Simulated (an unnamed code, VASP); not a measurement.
**ZrSeS (1T-ZrSSe, 1 layer): VASP beside the unnamed code**

Wanted: the spread between two codes on one cell, functional and k mesh. Of the first pair: The structure shown is the start of the unnamed-code relaxation below; VASP solves that cell, so the two are compared at the walk's first step.

Main program and level: unnamed code; plane waves, with VASP 6.6.1 beside it; PBE.

### Step 1. The starting structure

The cell holds 3 atoms: 1 Se, 1 Zr and 1 S. Its edges and angles: a = 3.740 Å, b = 3.740 Å, c = 18.302 Å, α = 90.0°, β = 90.0°, γ = 120.0°. Vacuum lies along c.

As a file:

```cif
data_structure
_symmetry_space_group_name_H-M 'P 1'
_symmetry_Int_Tables_number 1
_cell_length_a 3.7400
_cell_length_b 3.7400
_cell_length_c 18.3023
_cell_angle_alpha 90.000
_cell_angle_beta 90.000
_cell_angle_gamma 120.000
_cell_volume 221.71
loop_
_atom_site_label
_atom_site_type_symbol
_atom_site_fract_x
_atom_site_fract_y
_atom_site_fract_z
_atom_site_occupancy
Se1 Se 0.66667 0.33333 0.40979 1
Zr2 Zr 0.00000 0.00000 0.50675 1
S3 S 0.33333 0.66667 0.59021 1
```

### Step 2. The unnamed code: relaxation, PBE

The unnamed code runs on its default PAW (the set named soft_2) files.

The two programs are compared at the cell with which this relaxation starts, whose forces are those of its first step.

input.yaml reads:

```yaml
crystal:
  lattice:
    - [3.74, 0.0, 0.0]
    - [-1.87, 3.2389350102, 0.0]
    - [0.0, 0.0, 18.30225778]
  atoms:
    - { symbol: Se, position: [0.6666666667, 0.3333333333, 0.4097855079] }
    - { symbol: Zr, position: [0.0, 0.0, 0.5067506334] }
    - { symbol: S, position: [0.3333333333, 0.6666666667, 0.5902144921] }
kpoints:
  mp_grid: { grid: [12, 12, 1] }
hamiltonian:
  xc: pbe
scf:
  occupations: { method: fermi_dirac, width: 0.05 }
  convergence: { dr2_threshold: 1.0e-08 }
efield:
  axis: 3
  dipole_correction: true
  ramp_position: 0.97
  ramp_width: 0.04
relax:
  f_tol: 0.01
  cell: { fix: [c, alpha, beta] }
output:
  write_potential: true
  write_density: true
  volumetric_format: npy
```

Launch:

```bash
$ dft run input.yaml --threads 4 --pin off --max-ram 8192MiB --backend cpu --events-out ev --progress --plain --runs-dir out
```

Numbers of over 12 decimals in the logs are rounded to 6 here.

What it wrote:

```text
Warning: relax.cell: scf.convergence.dr2_threshold = 1e-8 eV is looser than the 3e-10 eV advised for a relaxation that steers and ends on the stress (1e-10 eV for each atom of the cell: 3). What an SCF threshold leaves in a stress goes as its square root, and in the free energy as the threshold itself, and one threshold admits the most on a small cell: [figures from the program's tests cut] Set scf.convergence.dr2_threshold to 3e-10 eV or tighter. The threshold is an SCF's pass mark: one that does not reach it within its budget of iterations ends unconverged, or closes short of it on a stop that the run arms, and scf.convergence.dr2_threshold's page says what that costs each kind of run
Engine: dft, aarch64-unknown-linux-gnu
Pseudopotentials: kind: paw
Pseudopotential: Se, paw, valence charge 16, recommended cutoff 420 eV (normal), Se.paw
Pseudopotential: Zr, paw, valence charge 12, recommended cutoff 420 eV (normal), Zr.paw
Pseudopotential: S, paw, valence charge 6, recommended cutoff 420 eV (normal), S.paw
Functional definition: PBE
  parameter kappa = 0.804
  parameter beta = 0.066725
  exchange = pbe_x(kappa = kappa, mu = beta*pi^2/3)
  correlation = pbe_c(beta = beta)
Crystal: 3 atoms, lattice volume = 221.707 Å³
Basis set: ecut = 420 eV, 4357 PW (Γ), exchange–correlation on 50×50×250 points (8 copies of the dense FFT grid, shifted against one another)
Bands: 21, of which v1, the nominal top of the filled ones, is band 17 counted from 1 (16 counted from 0)
Symmetry: 6 space group operations
Space group: P3m1 (ITA 156), of the structure as read, at distance tolerance 6.1e-5 Å
k-points: 19 of 144 (time reversal used)
Non-local potential: Se, projectors of the file, l = 0: 2, l = 1: 2, l = 2: 3, l = 3: 1
Non-local potential: Zr, projectors of the file, l = 0: 3, l = 1: 2, l = 2: 2, l = 3: 2
Non-local potential: S, projectors of the file, l = 0: 2, l = 1: 2, l = 2: 2
PAW form: soft (Blöchl's): semilocal exchange-correlation on the pseudo side does not see the compensation charge
PAW one-centre angular grid: Se, 590 points (default); XC on 64 Gauss nodes
PAW one-centre angular grid: Zr, 590 points (default); XC on 64 Gauss nodes
PAW one-centre angular grid: S, 110 points (default); XC on 64 Gauss nodes
Initial density: superposition of atomic densities (neutral atoms: chi_scale 0, normalization atom), corrected by the library's trained network
Initial wavefunctions: pseudopotential atomic-orbital guess
Functional: x = pbe(κ = 0.804, μ = 0.219515), c = pbe(β = 0.066725)
SCF iter   1: F=—  HF=-10559.178439 eV  |F-HF|=—  |Δ(HF+E_count)|=         —  Δρ=1.31e-3  dr2=3.10e-2  ethr=1.77e-3  p=-0.017 e·Å  D=-1.40e-2 V/Å  ΔV_dip=0.26 eV  dr2_dipole=8.29e-3  V_vac-E_F(+/−)=5.62/5.37 eV  ⟨swp⟩=7.2  Hψ=1978  notcnv=0
efield: sawtooth ramp at fractional position 0.9700 (set: `efield.ramp_position`, or a place that a band, a saddle search or an elastic batch's reference lends), width 0.0400; the density the first Hamiltonian is built on has a dipole p = -0.017 e·Å; the dipole correction subtracts the counter field D = -1.40e-2 V/Å, which shifts the + side's vacuum level by +0.26 eV against the − side's; the planar-averaged density in the ramp window peaks in size at 4.8e-5 e/Å³
preconditioner: auto → Resta (q_TF=auto, 1.996 Å⁻¹)  ε∞=2.9  [insulator: Δε(μ)=0.385 eV  Ē_g=7.172 eV  σ=0.050 eV  W_gap=0.95  n_scr=28 (ndim 8)  ℏωp=10.0 eV  f_vac=0.635  D(μ)=0.04/eV (n_scr^D=0)  ε∞_Penn≈2.9  vacuum switching on, ρ_ref=3.7e-3 e/Å³]
SCF iter   2: F=—  HF=-10559.179297 eV  |F-HF|=—  |Δ(HF+E_count)|=   8.58e-4  Δρ=1.58e-3  dr2=3.37e-2  ethr=9.11e-5  p=0.007 e·Å  D=5.75e-3 V/Å  ΔV_dip=-0.11 eV  dr2_dipole=1.01e-2  V_vac-E_F(+/−)=5.48/5.59 eV  ⟨swp⟩=2.6  Hψ=756  notcnv=0
SCF iter   3: F=—  HF=-10559.175466 eV  |F-HF|=—  |Δ(HF+E_count)|=   3.83e-3  Δρ=3.61e-4  dr2=5.13e-4  ethr=9.11e-5  p=-0.007 e·Å  D=-5.63e-3 V/Å  ΔV_dip=0.10 eV  dr2_dipole=2.96e-5  V_vac-E_F(+/−)=5.60/5.49 eV  ⟨swp⟩=2.0  Hψ=534  notcnv=0
SCF iter   4: F=—  HF=-10559.176099 eV  |F-HF|=—  |Δ(HF+E_count)|=   6.33e-4  Δρ=1.80e-4  dr2=1.95e-4  ethr=1.51e-6  p=-0.007 e·Å  D=-5.60e-3 V/Å  ΔV_dip=0.10 eV  dr2_dipole=3.18e-7  V_vac-E_F(+/−)=5.63/5.53 eV  ⟨swp⟩=2.2  Hψ=581  notcnv=0
SCF iter   5: F=—  HF=-10559.176141 eV  |F-HF|=—  |Δ(HF+E_count)|=   4.21e-5  Δρ=5.69e-5  dr2=1.85e-5  ethr=5.75e-7  p=-0.007 e·Å  D=-5.53e-3 V/Å  ΔV_dip=0.10 eV  dr2_dipole=6.83e-8  V_vac-E_F(+/−)=5.64/5.53 eV  ⟨swp⟩=2.0  Hψ=514  notcnv=0
[...]
SCF 4 converged in 6 iterations: F = -10559.360002 eV  dr2 = 6.43e-9
relax step   4: F+E_penalty+E_count = -10559.36000235 eV  Δ(F+E_penalty+E_count) = -4.261e-4 eV  max|allowed force component| = 3.339e-3 eV/Å  Δτ_max = 0.0035 Å  P = -0.010 GPa  Ω = 221.902 Å³  energy of the carried Pulay correction = -5.389e-6 eV  fix = [c, alpha, beta]  reactions: c -0.006 GPa  (6 SCF iters, accepted)
Basis set: ecut = 420 eV, 4357 PW (Γ), exchange–correlation on 54×54×250 points (8 copies of the dense FFT grid, shifted against one another)
Initial wavefunctions: pseudopotential atomic-orbital guess (no wavefunctions were taken with the density)
iter 1 solved again at ethr=6.89e-8 eV; its pass at ethr=3.10e-3 eV (dr2=2.34e-5 eV) is discarded
SCF iter   1: F=—  HF=-10559.359672 eV  |F-HF|=—  |Δ(HF+E_count)|=         —  Δρ=3.40e-5  dr2=7.02e-8  ethr=6.89e-8  p=0.003 e·Å  D=2.46e-3 V/Å  ΔV_dip=-0.05 eV  dr2_dipole=2.29e-12  V_vac-E_F(+/−)=5.50/5.55 eV  ⟨swp⟩=4.9  Hψ=3400  notcnv=0
efield: sawtooth ramp at fractional position 0.9700 (set: `efield.ramp_position`, or a place that a band, a saddle search or an elastic batch's reference lends), width 0.0400; the density the first Hamiltonian is built on has a dipole p = 0.003 e·Å; the dipole correction subtracts the counter field D = 2.46e-3 V/Å, which shifts the + side's vacuum level by -0.05 eV against the − side's; the planar-averaged density in the ramp window peaks in size at 7.8e-6 e/Å³
preconditioner: auto → Resta (q_TF=auto, 1.996 Å⁻¹)  ε∞=2.8  [insulator: Δε(μ)=0.737 eV  Ē_g=7.510 eV  σ=0.050 eV  W_gap=1.00  n_scr=28 (ndim 8)  ℏωp=10.0 eV  f_vac=0.649  D(μ)=0.00/eV (n_scr^D=0)  ε∞_Penn≈2.8  vacuum switching on, ρ_ref=4.1e-3 e/Å³]
SCF iter   2: F=—  HF=-10559.359870 eV  |F-HF|=—  |Δ(HF+E_count)|=   1.97e-4  Δρ=1.70e-5  dr2=1.75e-8  ethr=2.06e-10  p=0.003 e·Å  D=2.46e-3 V/Å  ΔV_dip=-0.05 eV  dr2_dipole=2.02e-10  V_vac-E_F(+/−)=5.50/5.55 eV  ⟨swp⟩=3.0  Hψ=737  notcnv=0
SCF iter   3: F=—  HF=-10559.360007 eV  |F-HF|=—  |Δ(HF+E_count)|=   1.37e-4  Δρ=1.71e-6  dr2=1.17e-8  ethr=2.94e-11  p=0.003 e·Å  D=2.47e-3 V/Å  ΔV_dip=-0.05 eV  dr2_dipole=1.04e-9  V_vac-E_F(+/−)=5.50/5.55 eV  ⟨swp⟩=13.4  Hψ=3090  notcnv=0
SCF iter   4: F=-10559.360010 eV  HF=-10559.360009 eV  |F-HF|=8.10e-7  |Δ(HF+E_count)|=   2.36e-6  Δρ=5.51e-7  dr2=8.91e-10  ethr=2.94e-11  p=0.003 e·Å  D=2.47e-3 V/Å  ΔV_dip=-0.05 eV  dr2_dipole=1.76e-10  V_vac-E_F(+/−)=5.50/5.55 eV  ⟨swp⟩=9.6  Hψ=2411  notcnv=0
SCF 5 converged in 4 iterations: F = -10559.360010 eV  dr2 = 8.91e-10
relax step   5: F+E_penalty+E_count = -10559.36000992 eV  Δ(F+E_penalty+E_count) = -7.569e-6 eV  max|allowed force component| = 3.359e-3 eV/Å  Δτ_max = 0.0000 Å  P = -0.009 GPa  Ω = 221.902 Å³  fix = [c, alpha, beta]  reactions: c -0.006 GPa  stress off target by 1.04e-2 GPa on what of the cell is left free  SCF on the basis re-selected at this cell (its energy is not comparable with the rows above)  (4 SCF iters)
basis re-selected at this cell: Δ(F+E_penalty+E_count) = -7.569e-6 eV, ΔP = +0.001 GPa vs the last step (what re-selecting the basis moved, of the pressure what is left beyond the Pulay correction that the steps carried, after the strain that the cell walked since its last selection, with what the two solves' SCF thresholds leave and, on support functions, any second-order correction that the steps lacked; it is no measure of the basis error at this ecutwfc). The dense FFT grid was sized anew with the basis: this SCF ran on 27×27×125 points, the steps before it on 25×25×125, so part of this shift can come from that change (see relax.cell in the input reference). [rest of the remark cut]
WARN: The input density's exchange-correlation potential varies sharply where the density is thin. Do not read a vacuum level from v_tot or v_xc, or from such a field of the output density. On a cell that repeats whose density bears no net charge and no dipole along the vacuum's axis use v_es (v_loc + v_h of the components); under efield.dipole_correction with no amplitude use v_es + v_field, which holds any external [...]
SCF converged after 4 iterations
Free energy (F): -10559.360010 eV
Harris-Foulkes:  -10559.360009 eV  (|F-HF|=8.10e-7)
Internal energy: -10559.359983 eV  (E = F + TS)
E sigma→0 (E₀):  -10559.359997 eV
Entropy (-TS):   -0.000027 eV (-0.009 meV/atom)
Fermi energy:    -0.990338 eV
Dipole field:    D = 0.002483 V/Å  (p = 0.003044 e·Å, saw-weighted, corrected)
Work function:   Φ+ = 5.5040 eV   Φ− = 5.5494 eV
Levels:          The Fermi level and band energies are counted from a zero that moves with the ramp; work functions are not
--- Per-component energies (eV) ---
  E_band       = -849.800074
  E_kinetic    = 557.361450
  E_local      = -18618.747532  (includes V_loc(G=0)·N_el)
  E_nonlocal   = -489.744142
  E_hartree    = 8971.625743
  E_xc         = -363.544940
  E_vxc        = -377.119339  (∫ρ·V_xc dr)
  E_paw        = -5464.566023  (= ΣΔE_a)
  E_vpaw       = 135.178110  (= ΣTr[D̂ρ^β])
  E_aug_tail   = -0.000570  (compensation charges beyond the density's cutoff)
  E_efield     = 0.000004  (sawtooth field / dipole correction)
  E_vefield    = 0.018450  (∫n·V_field dr)
  E_ewald      = 4848.256028
  E_smearing   = -0.000027  (= −TS)
  E_closure    = -0.000000  (closes the sum)
  Σ components = -10559.360010   (vs F -10559.360010, Δ=0.00e0)
--- Forces (eV/Å), atoms counted from 1 ---
  atom   1  Se     0.00000000     0.00000000     0.00212056
  atom   2  Zr     0.00000000    -0.00000000     0.00123205
  atom   3  S      0.00000000    -0.00000000    -0.00336245
  max |Σ_I F_I| component: 9.84e-6 eV/Å
--- Stress (GPa, compression-positive) ---
       -0.010350       0.000000       0.000000
        0.000000      -0.010350       0.000000
        0.000000       0.000000      -0.005838
  P = ⅓ Tr σ = -0.0088 GPa (-0.088 kbar)
--- Band table (eV; the first three rows and the last of 19) ---
  k-point 0: bands = [... 13 lower, -4.1672, -2.4436, -1.3327, -1.3327, -0.0694, -0.0694, 0.7310, 3.3913]
  k-point 1: bands = [... 13 lower, -4.1323, -2.3055, -1.8402, -1.5617, 0.0085, 0.1956, 0.8642, 2.9846]
  k-point 2: bands = [... 13 lower, -4.0489, -2.8576, -2.0259, -1.9401, -0.0687, 0.6634, 1.1310, 2.5818]
  k-point 18: bands = [... 13 lower, -4.6148, -3.4909, -3.2877, -3.2216, 0.6412, 1.1534, 1.4308, 3.2283]
--- Relaxed structure (4 steps of the walk, 4 accepted, 1 SCFs on fresh bases) ---
  F+E_penalty+E_count = -10559.36000992 eV   max|allowed force component| = 3.359e-3 eV/Å   (the final SCF, on the basis selected at the relaxed cell)
  cell:  # Å, volume = 221.9021 Å³
    - [3.741649, 0, 0]
    - [-1.870825, 3.240363, 0]
    - [0, 0, 18.30225778]
  atoms:
    - { symbol: Se, position: [0.666667, 0.333333, 0.417270] }
    - { symbol: Zr, position: [0, 0, 0.506820] }
    - { symbol: S, position: [0.333333, 0.666667, 0.582661] }
```

Wall time 8.9 s (4 threads of Arm Neoverse V2, shared host); peak memory 0.6 GiB.

Reading the cycles: dr2 is the Hartree energy of the density residual (eV), the measure of convergence; HF is the Harris–Foulkes estimate of the energy, which meets the free energy F at convergence.

### Step 3. VASP: single point, PBE, start cell, pair 1

The same cell, functional, mesh and smearing now go to VASP, with its own data sets.

Lines of VASP's logs that name or quote its potential files are left out.

INCAR reads:

```
SYSTEM = ZrSeS
PREC = Accurate
ENCUT = 400
EDIFF = 1E-06
NELM = 120
ISMEAR = -1
SIGMA = 0.05
LREAL = .FALSE.
ALGO = Normal
GGA = PE
NBANDS = 18
LASPH = .TRUE.
LORBIT = 11
LWAVE = .FALSE.
LCHARG = .FALSE.
ISIF = 2
LDIPOL = .TRUE.
IDIPOL = 3
DIPOL = 0.5 0.5 0.503
LVHAR = .TRUE.
GGA_COMPAT = .FALSE.
EFERMI = MIDGAP
NELMDL = -8
```

POSCAR reads:

```
ZrSeS
1.0
    3.7400000000      0.0000000000      0.0000000000
   -1.8700000000      3.2389350000      0.0000000000
    0.0000000000      0.0000000000     18.3022580000
Se Zr S
1 1 1
Direct
    0.6666666667      0.3333333333      0.4097855030
    0.0000000000      0.0000000000      0.5067506425
    0.3333333333      0.6666666667      0.5902144970
```

KPOINTS reads:

```
Automatic mesh
0
Gamma
12 12 1
0 0 0
```

PAW data sets: Se, Zr_sv and S (PBE family, release 64).

Launch:

```bash
$ mpirun -np 1 vasp_std
```

What it wrote:

```text
[banner, memory and clock lines left out]
running    1 mpi-ranks, on    1 nodes
 distrk:  each k-point on    1 cores,    1 groups
 distr:  one band on    1 cores,    1 groups

 POSCAR found type information on POSCAR SeZrS
 POSCAR found :  3 types and       3 ions
 LDA part: xc-table for (Slater+PW92), standard interpolation
 POSCAR, INCAR and KPOINTS ok, starting setup
 FFT: planning ... GRIDC
 FFT: planning ... GRID_SOFT
 FFT: planning ... GRID
 WAVECAR not read
 entering main loop
       N       E                     dE             d eps       ncg     rms          rms(c)
DAV:   1     0.162572938570E+03    0.16257E+03   -0.95143E+03   804   0.851E+02
DAV:   2    -0.471871231941E+01   -0.16729E+03   -0.16421E+03   894   0.226E+02
DAV:   3    -0.220192234356E+02   -0.17301E+02   -0.17085E+02  1290   0.650E+01
DAV:   4    -0.224209746832E+02   -0.40175E+00   -0.40095E+00   934   0.104E+01
DAV:   5    -0.224578511962E+02   -0.36877E-01   -0.36860E-01  1128   0.198E+00
DAV:   6    -0.224582770361E+02   -0.42584E-03   -0.42577E-03  1008   0.308E-01
DAV:   7    -0.224582903574E+02   -0.13321E-04   -0.13321E-04  1136   0.434E-02
DAV:   8    -0.224582905813E+02   -0.22387E-06   -0.22421E-06  1000   0.699E-03    0.122E+01
DAV:   9    -0.204238860048E+02    0.20344E+01   -0.82286E+00   742   0.145E+01    0.566E+00
DAV:  10    -0.203497465761E+02    0.74139E-01   -0.78528E-01   868   0.451E+00    0.286E+00
DAV:  11    -0.203429257002E+02    0.68209E-02   -0.22329E-01   896   0.268E+00    0.789E-01
DAV:  12    -0.203392363613E+02    0.36893E-02   -0.52024E-02   902   0.135E+00    0.326E-01
DAV:  13    -0.203387063665E+02    0.52999E-03   -0.30811E-03   870   0.370E-01    0.192E-01
DAV:  14    -0.203382417507E+02    0.46462E-03   -0.92711E-04   928   0.194E-01    0.816E-02
[...]
DAV:  18    -0.203382906643E+02   -0.10006E-03   -0.49359E-05   842   0.248E-02    0.935E-03
DAV:  19    -0.203383090854E+02   -0.18421E-04   -0.28878E-06   940   0.761E-03    0.557E-03
DAV:  20    -0.203383479412E+02   -0.38856E-04   -0.47239E-06   868   0.790E-03    0.473E-03
DAV:  21    -0.203383491086E+02   -0.11675E-05   -0.18651E-06   824   0.389E-03    0.225E-03
DAV:  22    -0.203383912580E+02   -0.42149E-04   -0.20686E-06   716   0.426E-03    0.239E-03
DAV:  23    -0.203383978133E+02   -0.65553E-05   -0.20004E-07   680   0.162E-03    0.741E-04
DAV:  24    -0.203384095793E+02   -0.11766E-04   -0.79704E-07   674   0.225E-03    0.269E-04
DAV:  25    -0.203384102769E+02   -0.69753E-06   -0.32900E-08   632   0.639E-04
   1 F= -.20338410E+02 E0= -.20338081E+02  d E =-.657675E-03
```

[end of part 1 of 2]

[Lines on the potential files, build, host, timing and source positions are cut from VASP's logs without a mark.]

[Logs are printed without paths, hosts, clocks, repeated set-up lines and the standing remarks that a program may print on its own settings, such as how far it seeks lower states.]

[Hosts, paths, dates, database ids (printed as entryN), source tags and the programs' standing remarks are cut or masked in the printed files.]

[VASP runs that did not converge can be left out without a line of their own.]
